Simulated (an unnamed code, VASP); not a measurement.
## Cross-check of Sc2C between VASP and the unnamed code

Wanted: the spread between two codes on one cell, functional and k mesh. Of the first pair: The structure shown is the end of the unnamed-code relaxation below.

Calculated with the unnamed code; plane waves, with VASP 6.6.1 beside it; PBEsol.

### Step 1. The structure

The cell holds 3 atoms: 1 C and 2 Sc. Its edges and angles: a = 3.278 Å, b = 3.278 Å, c = 28.600 Å, α = 90.0°, β = 90.0°, γ = 120.0°. Vacuum lies along c.

Coordinates:

```cif
data_structure
_symmetry_space_group_name_H-M 'P 1'
_symmetry_Int_Tables_number 1
_cell_length_a 3.2777
_cell_length_b 3.2777
_cell_length_c 28.6000
_cell_angle_alpha 90.000
_cell_angle_beta 90.000
_cell_angle_gamma 120.000
_cell_volume 266.10
loop_
_atom_site_label
_atom_site_type_symbol
_atom_site_fract_x
_atom_site_fract_y
_atom_site_fract_z
_atom_site_occupancy
C1 C 0.00000 0.00000 0.34965 1
Sc2 Sc 0.33333 0.66667 0.39180 1
Sc3 Sc 0.66667 0.33333 0.30750 1
```

### Step 2. The unnamed code: relaxation, PBEsol

The unnamed code runs on its default PAW (the set named soft_2) files.

This run makes the geometry at which the two programs are then compared.

The input, input.yaml:

```yaml
crystal:
  lattice:
    - [3.2777453561, 0.0, 0.0]
    - [-1.6388726781, 2.8386107455, 0.0]
    - [0.0, 0.0, 28.6]
  atoms:
    - { symbol: C, position: [0.0, 0.0, 0.3496503497] }
    - { symbol: Sc, position: [0.3333333333, 0.6666666667, 0.3917995018] }
    - { symbol: Sc, position: [0.6666666667, 0.3333333333, 0.3075011975] }
  periodic: [true, true, false]
kpoints:
  mp_grid: { grid: [15, 15, 1] }
hamiltonian:
  xc: pbesol
scf:
  occupations: { method: gaussian, width: 0.1 }
output:
  forces: true
  stress: true
  eigenvalues: true
relax:
  adjacent_minimum: "off"
  f_tol: 0.005
  max_steps: 80
  cell: { stress_2d_tol: 0.02 }
```

Run with:

```
dft run input.yaml --threads 8 --pin off --max-ram 14336MiB --backend cpu --events-out ev --progress --plain --runs-dir out
```

Numbers of over 12 decimals in the logs are rounded to 6 here.

Log:

```text
Engine: dft, aarch64-unknown-linux-gnu
Pseudopotentials: kind: paw
Pseudopotential: C, paw, valence charge 4, recommended cutoff 420 eV (normal), C.paw
Pseudopotential: Sc, paw, valence charge 11, recommended cutoff 420 eV (normal), Sc.paw
Functional definition: PBEsol
  exchange = pbesol_x
  correlation = pbesol_c
Crystal: 3 atoms, lattice volume = 266.101 Å³
Basis set: ecut = 420 eV, 5303 PW (Γ), exchange–correlation on 48×48×384 points (8 copies of the dense FFT grid, shifted against one another)
Bands: 17, of which v1, the nominal top of the filled ones, is band 13 counted from 1 (12 counted from 0)
Symmetry: 12 space group operations
Space group: P-3m1 (ITA 164), of the structure as read, at distance tolerance 6.4e-5 Å
k-points: 27 of 225
Non-local potential: C, projectors of the file, l = 0: 2, l = 1: 2, l = 2: 1
Non-local potential: Sc, projectors of the file, l = 0: 3, l = 1: 2, l = 2: 3, l = 3: 1
PAW form: soft (Blöchl's): semilocal exchange-correlation on the pseudo side does not see the compensation charge
PAW frozen core: C, regenerated for the run's functional, and the local potential with it (the file was generated under x = pbe(κ = 0.804, μ = 0.219515), c = pbe(β = 0.066725))
PAW frozen core: Sc, regenerated for the run's functional, and the local potential with it (the file was generated under x = pbe(κ = 0.804, μ = 0.219515), c = pbe(β = 0.066725))
PAW one-centre angular grid: C, 110 points (default); XC on 64 Gauss nodes
PAW one-centre angular grid: Sc, 590 points (default); XC on 64 Gauss nodes
Initial density: superposition of atomic densities (neutral atoms: chi_scale 0, normalization atom), corrected by the library's trained network
Initial wavefunctions: pseudopotential atomic-orbital guess
Functional: x = pbesol(κ = 0.804, μ = 0.123457), c = pbesol(β = 0.046)
SCF iter   1: F=—  HF=-4469.638348 eV  |F-HF|=—  |Δ(HF+E_count)|=         —  Δρ=3.77e-3  dr2=8.29e-2  ethr=1.77e-3  ⟨swp⟩=8.4  Hψ=2980  notcnv=0
preconditioner: auto → LDOS  [metal: Δε(μ)=0.028 eV  Ē_g=4.808 eV  σ=0.100 eV  W_gap=0.16  n_scr=16 (ndim 8)  ℏωp=7.2 eV  f_vac=0.725  D(μ)=3.38/eV (n_scr^D=12)  β→1.0]
SCF iter   2: F=—  HF=-4469.630423 eV  |F-HF|=—  |Δ(HF+E_count)|=   7.93e-3  Δρ=2.56e-3  dr2=2.11e-2  ethr=3.19e-4  ⟨swp⟩=3.1  Hψ=1060  notcnv=0  defer=1
SCF iter   3: F=—  HF=-4469.627681 eV  |F-HF|=—  |Δ(HF+E_count)|=   2.74e-3  Δρ=6.01e-4  dr2=1.22e-3  ethr=8.10e-5  ⟨swp⟩=2.6  Hψ=732  notcnv=0  defer=1
SCF iter   4: F=—  HF=-4469.627758 eV  |F-HF|=—  |Δ(HF+E_count)|=   7.73e-5  Δρ=1.36e-4  dr2=9.39e-5  ethr=4.69e-6  ⟨swp⟩=3.3  Hψ=778  notcnv=0  defer=1
SCF iter   5: F=—  HF=-4469.627793 eV  |F-HF|=—  |Δ(HF+E_count)|=   3.53e-5  Δρ=6.49e-5  dr2=2.49e-5  ethr=3.61e-7  ⟨swp⟩=3.3  Hψ=921  notcnv=0  defer=1
SCF iter   6: F=—  HF=-4469.627792 eV  |F-HF|=—  |Δ(HF+E_count)|=   1.62e-6  Δρ=1.59e-5  dr2=2.44e-6  ethr=9.58e-8  ⟨swp⟩=2.5  Hψ=829  notcnv=0  defer=1
SCF iter   7: F=—  HF=-4469.627792 eV  |F-HF|=—  |Δ(HF+E_count)|=   2.73e-7  Δρ=1.09e-5  dr2=6.57e-7  ethr=9.40e-9  ⟨swp⟩=3.1  Hψ=975  notcnv=0  defer=1
SCF iter   8: F=-4469.627792 eV  HF=-4469.627792 eV  |F-HF|=5.63e-8  |Δ(HF+E_count)|=   2.40e-8  Δρ=2.27e-6  dr2=1.55e-8  ethr=3.85e-10  ⟨swp⟩=7.8  Hψ=2955  notcnv=0
SCF 1 converged in 8 iterations: F = -4469.627792 eV  dr2 = 1.55e-8
  greatest PAW one-centre occupation: 0.998 electrons in one spin orbital (limit 2), on the Sc atom at site 2 (counted from 0), in its partial waves of l = 0
relax step   1: F+E_penalty+E_count = -4469.62779220 eV  Δ(F+E_penalty+E_count) = +0.000e0 eV  max|allowed force component| = 1.868e-4 eV/Å  Δτ_max = 0.0000 Å  P = -0.002 N/m  Ω = 266.101 Å³  fix = [c, alpha, beta]  reactions: c -0.000 N/m  (8 SCF iters, dr2 threshold 1.00e-7 eV, accepted)
Initial density: handed on by an earlier stage of this run
Initial wavefunctions: pseudopotential atomic-orbital guess (no wavefunctions were taken with the density)
iter 1 solved again at ethr=9.63e-7 eV; its pass at ethr=3.10e-3 eV (dr2=2.50e-4 eV) is discarded
SCF iter   1: F=—  HF=-4469.627795 eV  |F-HF|=—  |Δ(HF+E_count)|=         —  Δρ=2.81e-6  dr2=2.15e-8  ethr=9.63e-7  ⟨swp⟩=4.6  Hψ=4642  notcnv=0
eigensolver tolerance schedule: the retry pair's looser diagonalisation over-reported the residual by 11649.99 of it (diagonalisation noise at an unbounded share of the residual, at the tolerance the schedule requests for it); recorded, not acted on — ethr = c·dr2/N_el stays at c = 1.0e-1
preconditioner: auto → LDOS  [metal: Δε(μ)=0.026 eV  Ē_g=4.842 eV  σ=0.100 eV  W_gap=0.14  n_scr=16 (ndim 8)  ℏωp=7.2 eV  f_vac=0.722  D(μ)=3.27/eV (n_scr^D=12)  β→1.0]
SCF iter   2: F=—  HF=-4469.627792 eV  |F-HF|=—  |Δ(HF+E_count)|=   2.54e-6  Δρ=2.23e-6  dr2=1.23e-8  ethr=8.27e-11  ⟨swp⟩=5.5  Hψ=1631  notcnv=0
SCF iter   3: F=—  HF=-4469.627792 eV  |F-HF|=—  |Δ(HF+E_count)|=   4.94e-9  Δρ=4.75e-7  dr2=8.75e-10  ethr=4.72e-11  ⟨swp⟩=3.1  Hψ=952  notcnv=0
SCF iter   4: F=—  HF=-4469.627792 eV  |F-HF|=—  |Δ(HF+E_count)|=   4.88e-9  Δρ=2.88e-7  dr2=1.67e-10  ethr=3.37e-12  ⟨swp⟩=3.4  Hψ=941  notcnv=0
SCF iter   5: F=—  HF=-4469.627792 eV  |F-HF|=—  |Δ(HF+E_count)|=  1.01e-10  Δρ=1.35e-7  dr2=6.56e-11  ethr=1.00e-12  ⟨swp⟩=3.0  Hψ=867  notcnv=0
SCF iter   6: F=—  HF=-4469.627792 eV  |F-HF|=—  |Δ(HF+E_count)|=  4.73e-11  Δρ=4.23e-8  dr2=6.37e-12  ethr=1.00e-12  ⟨swp⟩=1.4  Hψ=483  notcnv=0
SCF iter   7: F=-4469.627792 eV  HF=-4469.627792 eV  |F-HF|=3.64e-11  |Δ(HF+E_count)|=  2.46e-11  Δρ=1.35e-8  dr2=2.82e-13  ethr=1.00e-12  ⟨swp⟩=11.2  Hψ=3031  notcnv=0
SCF 2 converged in 7 iterations: F = -4469.627792 eV  dr2 = 2.82e-13
relax step   2: F+E_penalty+E_count = -4469.62779220 eV  Δ(F+E_penalty+E_count) = -4.641e-9 eV  max|allowed force component| = 1.584e-4 eV/Å  Δτ_max = 0.0000 Å  P = -0.002 N/m  Ω = 266.101 Å³  fix = [c, alpha, beta]  reactions: c -0.000 N/m  stress off target by 1.87e-3 N/m on what of the cell is left free  SCF on the basis re-selected at this cell (its energy is not comparable with the rows above)  (7 SCF iters)
basis re-selected at this cell: Δ(F+E_penalty+E_count) = -4.641e-9 eV, ΔP = -0.000 N/m vs the last step (what re-selecting the basis moved, of the pressure what is left beyond the Pulay correction that the steps carried, after the strain that the cell walked since its last selection, with what the two solves' SCF thresholds leave and, on support functions, any second-order correction that the steps lacked; it is no m [...]
SCF converged after 7 iterations
Free energy (F): -4469.627792 eV
Harris-Foulkes:  -4469.627792 eV  (|F-HF|=3.64e-11)
Internal energy: -4469.611418 eV  (E = F + TS)
E sigma→0 (E₀):  -4469.619605 eV
Entropy (-TS):   -0.016374 eV (-5.458 meV/atom)
Fermi energy:    -4.140986 eV
--- Per-component energies (eV) ---
  E_band       = -670.754347
  E_kinetic    = 612.552906
  E_local      = -39535.824303  (includes V_loc(G=0)·N_el)
  E_nonlocal   = 194.576369
  E_hartree    = 19306.743379
  E_xc         = -255.052148
  E_vxc        = -317.354253  (∫ρ·V_xc dr)
  E_paw        = -1959.002200  (= ΣΔE_a)
  E_vpaw       = -238.191863  (= ΣTr[D̂ρ^β])
  E_aug_tail   = 0.000031  (compensation charges beyond the density's cutoff)
  E_ewald      = 17166.115396
  E_core_change = 0.279151  (= ΣΔE_core)
  E_smearing   = -0.016374  (= −TS)
  E_closure    = 0.000000  (closes the sum)
  Σ components = -4469.627792   (vs F -4469.627792, Δ=0.00e0)
--- Forces (eV/Å), atoms counted from 1 ---
  atom   1  C      0.00000000    -0.00000000     0.00000000
  atom   2  Sc     0.00000000    -0.00000000    -0.00015839
  atom   3  Sc    -0.00000000     0.00000000     0.00015839
  max |Σ_I F_I| component: 9.25e-18 eV/Å
--- 2D stress c σ (N/m, compression-positive) ---
       -0.001872      -0.000000      -0.000000
       -0.000000      -0.001872      -0.000000
        0.000000       0.000000       0.000000
  P = ½ c Tr σ = -0.0019 N/m
--- Band table (eV; the first three rows and the last of 27) ---
  k-point 0: bands = [... 9 lower, -8.5807, -5.8259, -5.8259, -5.2087, -4.4891, -2.7755, -2.5238, -2.5238]
  k-point 1: bands = [... 9 lower, -8.4903, -6.0465, -5.8135, -5.0406, -4.4634, -2.7554, -2.6502, -2.4645]
  k-point 2: bands = [... 9 lower, -8.2318, -6.4487, -5.7847, -4.7826, -4.3782, -3.0331, -2.6496, -2.2992]
  k-point 26: bands = [... 9 lower, -7.0775, -7.0775, -6.2311, -3.6090, -3.6090, -3.5321, -2.3104, -1.2631]
--- Relaxed structure (1 steps of the walk, 1 accepted, 1 SCFs on fresh bases) ---
  F+E_penalty+E_count = -4469.62779220 eV   max|allowed force component| = 1.584e-4 eV/Å   (the final SCF, on the basis selected at the relaxed cell)
  cell:  # Å, volume = 266.1014 Å³
    - [3.277745, 2.8867566720832328e-11, 0.0]
    - [-1.638873, 2.838611, 0.0]
    - [0.0, 0.0, 28.6]
  atoms:
    - { symbol: C, position: [0.0, 0.0, 0.349650] }
    - { symbol: Sc, position: [0.333333, 0.666667, 0.391800] }
    - { symbol: Sc, position: [0.666667, 0.333333, 0.307501] }
```

Wall time 2.5 s (8 threads of Arm Neoverse V2, shared host).

In the SCF lines HF is the Harris–Foulkes energy and dr2 the Hartree energy of the density residual, in eV; the loop may stop once dr2 is under the threshold and the program's other checks hold. Hψ counts applications of the Hamiltonian.

### Step 3. VASP: single point, PBEsol, relaxed cell, pair 1

The same cell, functional, mesh and smearing now go to VASP, with its own data sets.

Lines of VASP's logs that name or quote its potential files are left out.

The input, INCAR:

```
SYSTEM = Sc2C
PREC = Accurate
ENCUT = 520
EDIFF = 1E-06
NELM = 120
ISMEAR = 0
SIGMA = 0.1
LREAL = .FALSE.
ALGO = Normal
GGA = PS
NBANDS = 19
LASPH = .TRUE.
LORBIT = 11
LWAVE = .FALSE.
LCHARG = .FALSE.
ISIF = 2
LDIPOL = .TRUE.
IDIPOL = 3
DIPOL = 0.5 0.5 0.35
LVHAR = .TRUE.
GGA_COMPAT = .FALSE.
NELMDL = -8
```

The input, POSCAR:

```
Sc2C
1.0
    3.2777453561      0.0000000000      0.0000000000
   -1.6388726781      2.8386107455      0.0000000000
    0.0000000000      0.0000000000     28.6000000000
C Sc
1 2
Direct
    0.0000000000      0.0000000000      0.3496503497
    0.3333333333      0.6666666667      0.3917995018
    0.6666666667      0.3333333333      0.3075011975
```

The input, KPOINTS:

```
Automatic mesh
0
Gamma
15 15 1
0 0 0
```

Potentials, in the order of the species: C and Sc_sv (PBE family, release 64).

Run with:

```
mpirun -np 1 vasp_std
```

Log:

```text
[banner, memory and clock lines left out]
running    1 mpi-ranks, on    1 nodes
 distrk:  each k-point on    1 cores,    1 groups
 distr:  one band on    1 cores,    1 groups

 POSCAR found type information on POSCAR C Sc
 POSCAR found :  2 types and       3 ions
|                                                                             |
|               ----> ADVICE to this user running VASP <----                  |
|                                                                             |
|     You enforced a specific xc type in the INCAR file but a different       |
|     [... a line on the potential file left out ...]
|     I HOPE YOU KNOW WHAT YOU ARE DOING!                                     |
|                                                                             |

 LDA part: xc-table for (Slater+PW92), standard interpolation
 POSCAR, INCAR and KPOINTS ok, starting setup
 FFT: planning ... GRIDC
 FFT: planning ... GRID_SOFT
 FFT: planning ... GRID
 WAVECAR not read
 entering main loop
       N       E                     dE             d eps       ncg     rms          rms(c)
DAV:   1     0.385086804263E+03    0.38509E+03   -0.11576E+04  1290   0.104E+03
DAV:   2    -0.140431611952E+00   -0.38523E+03   -0.37812E+03  1578   0.493E+02
DAV:   3    -0.311850267543E+02   -0.31045E+02   -0.30532E+02  1689   0.145E+02
DAV:   4    -0.325498164001E+02   -0.13648E+01   -0.13595E+01  1660   0.258E+01
DAV:   5    -0.325989341475E+02   -0.49118E-01   -0.49038E-01  1780   0.423E+00
DAV:   6    -0.325993866575E+02   -0.45251E-03   -0.45232E-03  1620   0.481E-01
DAV:   7    -0.325994009552E+02   -0.14298E-04   -0.14294E-04  1740   0.894E-02
DAV:   8    -0.325994012695E+02   -0.31430E-06   -0.31401E-06  1492   0.140E-02    0.176E+01
DAV:   9    -0.235319948635E+02    0.90674E+01   -0.63743E+01  1801   0.594E+01    0.567E+00
DAV:  10    -0.231313872228E+02    0.40061E+00   -0.19045E+00  1716   0.158E+01    0.312E+00
DAV:  11    -0.230312285209E+02    0.10016E+00   -0.42672E-01  1494   0.660E+00    0.665E-01
DAV:  12    -0.230288768130E+02    0.23517E-02   -0.59415E-02  1628   0.182E+00    0.367E-01
DAV:  13    -0.230291230643E+02   -0.24625E-03   -0.11508E-02  1638   0.816E-01    0.103E-01
DAV:  14    -0.230298609837E+02   -0.73792E-03   -0.20640E-03  1684   0.325E-01    0.517E-02
[...]
DAV:  19    -0.230321656389E+02   -0.15070E-03   -0.22870E-05  1083   0.223E-02    0.251E-03
DAV:  20    -0.230321758920E+02   -0.10253E-04   -0.34453E-06  1169   0.108E-02    0.184E-03
DAV:  21    -0.230321961146E+02   -0.20223E-04   -0.21591E-06   945   0.616E-03    0.112E-03
DAV:  22    -0.230322025294E+02   -0.64147E-05   -0.14932E-07   935   0.560E-03    0.623E-04
DAV:  23    -0.230322134993E+02   -0.10970E-04   -0.54553E-07   944   0.305E-03    0.498E-04
DAV:  24    -0.230322157099E+02   -0.22105E-05   -0.90865E-08   842   0.261E-03    0.380E-04
DAV:  25    -0.230322170563E+02   -0.13465E-05   -0.61374E-08   752   0.206E-03    0.152E-04
DAV:  26    -0.230322173664E+02   -0.31001E-06   -0.14064E-08   669   0.125E-03
   1 F= -.23032217E+02 E0= -.23024007E+02  d E =-.164201E-01
```

Parts of OUTCAR (step 3):

```text
ion  position               nearest neighbor table
   1  0.000  0.000  0.350-   2 2.24   2 2.24   2 2.24   3 2.24   3 2.24   3 2.24
   2  0.333  0.667  0.392-   1 2.24   1 2.24   1 2.24   3 3.06   3 3.06   3 3.06
   3  0.667  0.333  0.308-   1 2.24   1 2.24   1 2.24   2 3.06   2 3.06   2 3.06

  LATTYP: Found a hexagonal cell.
 ALAT       =     3.2777453561
 C/A-ratio  =     8.7255100360

 Subroutine GETGRP returns: Found 12 space group operations
 (whereof  6 operations were pure point group operations)

The static configuration has the point symmetry C_3v.
 The point group associated with its full space group is D_3d.

 Found     27 irreducible k-points:

   k-points           NKPTS =     27   k-points in BZ     NKDIM =     27   number of bands    NBANDS=     19

   dimension x,y,z NGX =    24 NGY =   24 NGZ =  216
   dimension x,y,z NGXF=    48 NGYF=   48 NGZF=  432

   ENCUT  =  520.0 eV  38.22 Ry    6.18 a.u.   6.09  6.09 53.18*2*pi/ulx,y,z

   NELECT =      26.0000    total number of electrons

 k-points in reciprocal lattice and weights: Automatic mesh
   0.00000000  0.00000000  0.00000000       0.004
   0.06666667  0.00000000  0.00000000       0.027
   0.13333333  0.00000000  0.00000000       0.027
   0.20000000 -0.00000000  0.00000000       0.027
   0.26666667  0.00000000  0.00000000       0.027
   0.33333333  0.00000000  0.00000000       0.027
   0.40000000 -0.00000000  0.00000000       0.027
   0.46666667  0.00000000  0.00000000       0.027
   0.06666667  0.06666667  0.00000000       0.027
[...]
0.33333333  0.26666667  0.00000000       0.053
   0.33333333  0.33333333  0.00000000       0.009

 dipolmoment           0.000000      0.000000      0.000000 electrons x Angstroem

 average (electrostatic) potential at core
       1 -56.0383       2 -52.7077       3 -52.7077

 E-fermi :  -2.3486

 k-point     1 :       0.0000    0.0000    0.0000
  band No.  band energies     occupation
    ...
     10      -6.7930      2.00000
     11      -4.0336      2.00000
     12      -4.0336      2.00000
     13      -3.4092      2.00000
     14      -2.6965      2.00000
     15      -0.9835      0.00000
     16      -0.7343      0.00000
     17      -0.7343      0.00000
     18       0.3863      0.00000
     19       0.3863      0.00000

 k-point     2 :       0.0667    0.0000    0.0000
  band No.  band energies     occupation
    ...
     10      -6.7022      2.00000
     11      -4.2540      2.00000
     12      -4.0211      2.00000
     13      -3.2419      2.00000
     14      -2.6708      1.99999
     15      -0.9638      0.00000
     16      -0.8597      0.00000
     17      -0.6749      0.00000
     18       0.2363      0.00000
     19       0.3498      0.00000

 k-point     3 :       0.1333    0.0000    0.0000
  band No.  band energies     occupation
    ...
     10      -6.4425      2.00000
     11      -4.6571      2.00000
     12      -3.9918      2.00000
     13      -2.9846      2.00000
     14      -2.5856      1.99920
     15      -1.2413      0.00000
     16      -0.8587      0.00000
     17      -0.5094      0.00000
     18       0.0031      0.00000
     19       0.3211      0.00000

  Total        0.1128131      0.1128131      0.1010594     -0.0000000      0.0000000     -0.0000000
  in kB        0.6792397      0.6792397      0.6084712     -0.0000000      0.0000000     -0.0000000
  external PRESSURE =       0.6556502 kB  Pullay stress =       0.0000000 kB

  energy-cutoff  :      520.00
  volume of cell :      266.10
      direct lattice vectors                 reciprocal lattice vectors
     3.277745356  0.000000000  0.000000000     0.305087763  0.176142502  0.000000000
    -1.638872678  2.838610746  0.000000000     0.000000000  0.352285005  0.000000000
     0.000000000  0.000000000 28.600000000     0.000000000  0.000000000  0.034965035

 POSITION                                       TOTAL-FORCE (eV/Angst)
 -----------------------------------------------------------------------------------
      0.00000      0.00000     10.00000        -0.000000      0.000000      0.000000
     -0.00000      1.89241     11.20547        -0.000000      0.000000      0.051881
      1.63887      0.94620      8.79453         0.000000     -0.000000     -0.051881
 -----------------------------------------------------------------------------------
    total drift:                                0.000000     -0.000000      0.000006

  FREE ENERGIE OF THE ION-ELECTRON SYSTEM (eV)
  ---------------------------------------------------
  free  energy   TOTEN  =       -23.0322173664 eV

  energy  without entropy=      -23.0157972568  energy(sigma->0) =      -23.02400731

 vacuum level on the upper side and lower side of the slab         1.791         1.791

 total charge
# of ion       s       p       d       tot
------------------------------------------
    1        0.885   1.477   0.000   2.362
    2        2.243   6.173   1.184   9.600
    3        2.243   6.173   1.184   9.600
--------------------------------------------------
tot          5.371  13.824   2.368  21.563

[... 3 further parts left out ...]
```

The run ends at a pressure of 0.07 GPa, with forces up to 0.052 eV/Å.

### Step 4. Comparison

Known differences besides the potentials themselves: the unnamed code cuts the interaction across the vacuum, VASP repeats the sheet with a dipole correction (LDIPOL); the cutoff is 420 eV in the unnamed code and 520 eV in VASP; the unnamed code makes its cores anew for this functional, VASP keeps those of its PBE data sets. Total energies have different zeros and are not compared.

Forces (eV/Å; atoms numbered as in POSCAR):

| atom | unnamed code x, y, z | VASP x, y, z |
| --- | --- | --- |
| C1 | 0.000, 0.000, 0.000 | 0.000, 0.000, 0.000 |
| Sc2 | 0.000, 0.000, 0.000 | 0.000, 0.000, 0.052 |
| Sc3 | 0.000, 0.000, 0.000 | 0.000, 0.000, -0.052 |

The forces differ by 25 meV/Å r.m.s., where the r.m.s. force is 0.000 eV/Å in the unnamed code and 0.024 eV/Å in VASP: the atoms lie near their places of rest in the unnamed code, so a percentage would say little (all taken over all components). Where the cell holds vacuum, a pressure given here is an average over it and none of the material.

[end of part 1 of 2]

[Lines on the potential files, build, host, timing and source positions are cut from VASP's logs without a mark.]

[Logs are printed without paths, hosts, clocks, repeated set-up lines and the standing remarks that a program may print on its own settings, such as how far it seeks lower states.]

[Hosts, paths, dates, database ids (printed as entryN), source tags and the programs' standing remarks are cut or masked in the printed files.]

[VASP runs that did not converge can be left out without a line of their own.]
